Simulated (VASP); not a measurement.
**Input and output of a VASP LDA single-point calculation on MgSnSb2 (II-IV-V2 ordering on zincblende lattice)**

INCAR

```
ISIF = 2
LWAVE = .FALSE.
NBANDS = 21
GGA = CA
PREC = Accurate
ENCUT = 520
SIGMA = 0.02
NELM = 120
LREAL = .FALSE.
LASPH = .TRUE.
EDIFF = 1E-7
NSW = 0
LCHARG = .FALSE.
ISMEAR = -1
IBRION = -1
```

KPOINTS

```
KPOINTS created by Atomic Simulation Environment
0
Gamma
6 6 6
0 0 0
```

KPOINTS_OPT

```
special points
10
Reciprocal
0.0000000000 0.0000000000 0.0000000000 1
0.5000000000 0.0000000000 0.0000000000 1
0.5000000000 0.1880552761 -0.1880552761 1
0.8119447239 0.5000000000 0.1880552761 1
0.5000000000 0.5000000000 0.5000000000 1
0.3440276381 0.0000000000 -0.3440276381 1
0.6559723619 0.3440276381 0.0000000000 1
0.5000000000 0.5000000000 0.0000000000 1
0.6559723619 0.6559723619 0.1880552761 1
0.3333333333 0.3333333333 0.3333333333 1
```

POSCAR

```
Mg Sn Sb
 1.0000000000000000
     2.3195360554559996    1.3391847660125640    7.4765905134946360
    -2.3195360554559996    1.3391847660125640    7.4765905134946360
     0.0000000000000000   -2.6783695320251288    7.4765905134946360
 Mg  Sn  Sb
   1   1   2
Cartesian
  2.3195360554559992  1.3391847660125640  7.6959804318513791
 -0.0000000000000001 -0.0000000000000003 11.0413667674897678
 -0.0000000000000000 -0.0000000000000002  8.2800693909484462
  0.0000000000000001 -0.0000000000000008 19.7112741190518825
```

VASP ran with the recommended LDA PAW datasets (26 valence electrons in the cell).

Command

```
mpirun -np 1 vasp_std
```

OSZICAR

```
N       E                     dE             d eps       ncg     rms          rms(c)
DAV:   1     0.166098308918E+03    0.16610E+03   -0.10883E+04  1344   0.114E+03
DAV:   2     0.134642469572E+01   -0.16475E+03   -0.15925E+03  1424   0.278E+02
DAV:   3    -0.159975782237E+02   -0.17344E+02   -0.17100E+02  1692   0.939E+01
DAV:   4    -0.165540037239E+02   -0.55643E+00   -0.55564E+00  1637   0.185E+01
DAV:   5    -0.165708794570E+02   -0.16876E-01   -0.16875E-01  1747   0.343E+00    0.433E+00
DAV:   6    -0.161952322640E+02    0.37565E+00   -0.51099E-01  1597   0.433E+00    0.237E+00
DAV:   7    -0.161359459975E+02    0.59286E-01   -0.47533E-01  1624   0.280E+00    0.100E+00
DAV:   8    -0.161302498515E+02    0.56961E-02   -0.49763E-02  1484   0.121E+00    0.927E-01
DAV:   9    -0.161310772472E+02   -0.82740E-03   -0.62909E-03  1589   0.376E-01    0.306E-01
DAV:  10    -0.161282633603E+02    0.28139E-02   -0.88642E-03  1605   0.540E-01    0.150E-01
DAV:  11    -0.161283916351E+02   -0.12827E-03   -0.17451E-03  1629   0.167E-01    0.156E-01
DAV:  12    -0.161283814234E+02    0.10212E-04   -0.45439E-05  1599   0.454E-02    0.888E-02
DAV:  13    -0.161283833932E+02   -0.19698E-05   -0.72247E-05  1608   0.562E-02    0.796E-02
DAV:  14    -0.161283790317E+02    0.43615E-05   -0.77824E-06  1474   0.206E-02    0.235E-02
DAV:  15    -0.161283783801E+02    0.65158E-06   -0.14937E-06  1657   0.834E-03    0.790E-03
DAV:  16    -0.161283780558E+02    0.32432E-06   -0.77597E-07  1534   0.357E-03    0.275E-03
DAV:  17    -0.161283780347E+02    0.21156E-07   -0.18471E-07  1292   0.180E-03
   1 F= -.16128378E+02 E0= -.16127614E+02  d E =-.152789E-02
       N       E                     dE             ncg
DAV:   1     0.120145709176E+04   -0.57650E+04      420
DAV:   2    -0.429603200128E+03   -0.16311E+04      435
DAV:   3    -0.597615753027E+03   -0.16801E+03      533
DAV:   4    -0.602707605078E+03   -0.50919E+01      500
DAV:   5    -0.602864992184E+03   -0.15739E+00      534
DAV:   6    -0.602870603773E+03   -0.56116E-02      548
DAV:   7    -0.602870918353E+03   -0.31458E-03      581
DAV:   8    -0.602870921121E+03   -0.27678E-05      545
DAV:   9    -0.602870921173E+03   -0.52222E-07      327
```

From OUTCAR

```
k-points           NKPTS =     32   k-points in BZ     NKDIM =     32   number of bands    NBANDS=     21

   NELECT =      26.0000    total number of electrons

   dimension x,y,z NGX =    60 NGY =   60 NGZ =   60
   dimension x,y,z NGXF=   120 NGYF=  120 NGZF=  120

  energy-cutoff  :      520.00
  volume of cell :      139.35
      direct lattice vectors                 reciprocal lattice vectors
     2.319536055  1.339184766  7.476590513     0.215560348  0.124453825  0.044583602
    -2.319536055  1.339184766  7.476590513    -0.215560348  0.124453825  0.044583602
     0.000000000 -2.678369532  7.476590513     0.000000000 -0.248907650  0.044583602

 k-points in reciprocal lattice and weights: KPOINTS created by Atomic Simulation Env
   0.00000000  0.00000000  0.00000000       0.005
   0.16666667  0.00000000 -0.00000000       0.028
   0.33333333 -0.00000000 -0.00000000       0.028
   0.50000000 -0.00000000  0.00000000       0.014
   0.16666667  0.16666667 -0.00000000       0.028
   0.33333333  0.16666667  0.00000000       0.056
   0.50000000  0.16666667 -0.00000000       0.056
  -0.33333333  0.16666667  0.00000000       0.056
   ...

 E-fermi :   3.6386

 k-point     1 :       0.0000    0.0000    0.0000
  band No.  band energies     occupation
      1     -17.8978      2.00000
      2     -17.8978      2.00000
      3     -17.8847      2.00000
      4     -17.8580      2.00000
      5     -17.8580      2.00000
      6      -7.0468      2.00000
      7      -5.1976      2.00000
      8      -2.1462      2.00000
      9       2.3890      2.00000
     10       2.3890      2.00000
     11       2.6079      2.00000
     12       3.4816      1.99922
     13       3.7863      0.00124
     14       3.7863      0.00124
     15       5.7893      0.00000
     16       5.7893      0.00000
     17       5.8222      0.00000
     18       6.8182      0.00000
     19       8.2760      0.00000
     20       8.2760      0.00000
     21       9.0553      0.00000

 k-point     2 :       0.1667    0.0000   -0.0000
  band No.  band energies     occupation
      1     -17.8990      2.00000
      2     -17.8962      2.00000
      3     -17.8834      2.00000
      4     -17.8588      2.00000
      5     -17.8582      2.00000
      6      -6.8415      2.00000
      7      -5.1145      2.00000
      8      -2.2091      2.00000
      9       0.9390      2.00000
     10       2.0842      2.00000
     11       2.4485      2.00000
     12       2.9783      2.00000
     13       3.4532      1.99981
     14       4.2773      0.00000
     15       5.8391      0.00000
     16       6.4370      0.00000
     17       6.6466      0.00000
     18       7.1840      0.00000
     19       8.1365      0.00000
     20       8.8853      0.00000
     21       9.7853      0.00000

 k-point     3 :       0.3333   -0.0000   -0.0000
  band No.  band energies     occupation
      1     -17.9013      2.00000
      2     -17.8930      2.00000
      3     -17.8810      2.00000
      4     -17.8604      2.00000
      5     -17.8586      2.00000
      6      -6.2795      2.00000
      7      -5.0155      2.00000
      8      -2.6451      2.00000
      9       0.3653      2.00000
     10       1.1350      2.00000
     11       1.6138      2.00000
     12       2.0550      2.00000
     13       3.0008      2.00000
     14       4.5838      0.00000
     15       6.3049      0.00000
     16       6.7635      0.00000
     17       7.4104      0.00000
     18       7.6865      0.00000
     19       8.8612      0.00000
     20       9.3428      0.00000
     21       9.7499      0.00000

 k-point     4 :       0.5000   -0.0000    0.0000
  band No.  band energies     occupation
      1     -17.9025      2.00000
      2     -17.8915      2.00000
      3     -17.8798      2.00000
      4     -17.8612      2.00000
      5     -17.8588      2.00000
      6      -5.7529      2.00000
      7      -5.1759      2.00000
      8      -2.9932      2.00000
      9       0.5255      2.00000
     10       0.6958      2.00000
     11       1.3668      2.00000
     12       1.4208      2.00000
     13       2.8225      2.00000
     14       4.5577      0.00000
     15       6.4234      0.00000
     16       6.6715      0.00000
     17       7.7715      0.00000
     18       7.8700      0.00000
     19       8.4636      0.00000
     20       9.0329      0.00000
     21      10.1185      0.00000

 k-point     5 :       0.1667    0.1667   -0.0000
  band No.  band energies     occupation
      1     -17.8990      2.00000
      2     -17.8962      2.00000
      3     -17.8834      2.00000
      4     -17.8588      2.00000
      5     -17.8582      2.00000
      6      -6.8332      2.00000
      7      -5.1420      2.00000
      8      -2.1670      2.00000
      9       0.9571      2.00000
     10       2.0308      2.00000
     11       2.2993      2.00000
     12       3.2317      2.00000
     13       3.5972      1.77569
     14       3.9657      0.00000
     15       6.1523      0.00000
     16       6.2687      0.00000
     17       6.4347      0.00000
     18       7.2773      0.00000
     19       8.2300      0.00000
     20       8.9348      0.00000
     21       9.3897      0.00000

 k-point     6 :       0.3333    0.1667    0.0000
  band No.  band energies     occupation
      1     -17.9002      2.00000
      2     -17.8943      2.00000
      3     -17.8816      2.00000
      4     -17.8599      2.00000
      5     -17.8586      2.00000
      6      -6.4396      2.00000
      7      -5.0510      2.00000
      8      -2.4607      2.00000
      9       0.5110      2.00000
     10       1.1256      2.00000
     11       1.7133      2.00000
     12       2.4880      2.00000
     13       3.0523      2.00000
     14       4.8977      0.00000
     15       5.9412      0.00000
     16       6.7216      0.00000
     17       7.2116      0.00000
     18       7.9310      0.00000
     19       8.1808      0.00000
     20       8.6983      0.00000
     21       9.7163      0.00000

 k-point     7 :       0.5000    0.1667   -0.0000
  band No.  band energies     occupation
      1     -17.9013      2.00000
      2     -17.8924      2.00000
      3     -17.8800      2.00000
      4     -17.8607      2.00000
      5     -17.8591      2.00000
      6      -5.8017      2.00000
      7      -5.1070      2.00000
      8      -2.9809      2.00000
      9       0.4070      2.00000
     10       0.5940      2.00000
     11       1.3513      2.00000
     12       1.6428      2.00000
     13       2.5151      2.00000
     14       5.3504      0.00000
     15       6.2245      0.00000
     16       6.6815      0.00000
     17       7.5098      0.00000
     18       7.9478      0.00000
     19       8.6577      0.00000
     20       9.1958      0.00000
     21       9.8152      0.00000

 k-point     8 :      -0.3333    0.1667    0.0000
  band No.  band energies     occupation
      1     -17.9013      2.00000
      2     -17.8924      2.00000
      3     -17.8800      2.00000
      4     -17.8608      2.00000
      5     -17.8591      2.00000
      6      -5.8412      2.00000
      7      -5.0365      2.00000
      8      -3.0147      2.00000
      9       0.3264      2.00000
     10       0.7841      2.00000
     11       1.0600      2.00000
     12       1.6735      2.00000
     13       2.7151      2.00000
     14       5.1781      0.00000
     15       6.4600      0.00000
     16       6.9272      0.00000
     17       7.5163      0.00000
     18       7.9538      0.00000
     19       8.5437      0.00000
     20       8.8842      0.00000
     21       9.6372      0.00000

 k-point     9 :      -0.1667    0.1667    0.0000
  band No.  band energies     occupation
      1     -17.9003      2.00000
      2     -17.8943      2.00000
      3     -17.8816      2.00000
      4     -17.8599      2.00000
      5     -17.8586      2.00000
      6      -6.4653      2.00000
      7      -4.9785      2.00000
      8      -2.5344      2.00000
      9       0.4455      2.00000
     10       1.2631      2.00000
     11       1.6028      2.00000
     12       2.3639      2.00000
     13       3.2895      2.00000
     14       4.7986      0.00000
     15       6.2100      0.00000
     16       6.8844      0.00000
     17       7.1077      0.00000
     18       7.7862      0.00000
     19       8.0812      0.00000
     20       9.3015      0.00000
     21       9.6115      0.00000

 ...

  Total       -1.3842089     -1.3842089     -1.4228079      0.0000000     -0.0000000      0.0000000
  in kB      -15.9153331    -15.9153331    -16.3591362      0.0000000     -0.0000000      0.0000000
  external PRESSURE =     -16.0632675 kB  Pullay stress =       0.0000000 kB

 POSITION                                       TOTAL-FORCE (eV/Angst)
 -----------------------------------------------------------------------------------
      0.00000     -0.00000      0.21939         0.000000      0.000000     -0.018424
      0.00000     -0.00000     11.04137         0.000000     -0.000000      0.102514
      0.00000     -0.00000      8.28007         0.000000      0.000000     -0.045571
      0.00000     -0.00000     19.71127         0.000000      0.000000     -0.038519
 -----------------------------------------------------------------------------------
    total drift:                               -0.000000     -0.000000     -0.001045

  FREE ENERGIE OF THE ION-ELECTRON SYSTEM (eV)
  ---------------------------------------------------
  free  energy   TOTEN  =       -16.1283780347 eV

  energy  without entropy=      -16.1268501397  energy(sigma->0) =      -16.12761409
```

The gap between bands v and c is -0.23 eV (bands overlap: a metal). The least direct gap is 0.00 eV, the pressure is -1.6 GPa and the largest force is 0.10 eV/Å.

Band v is the last that the valence electrons fill when counted band by band, and c is the next.

The run took about 4.4 min on one core of a shared host (Intel Xeon Platinum 8488C) and held 0.44 GiB at most.
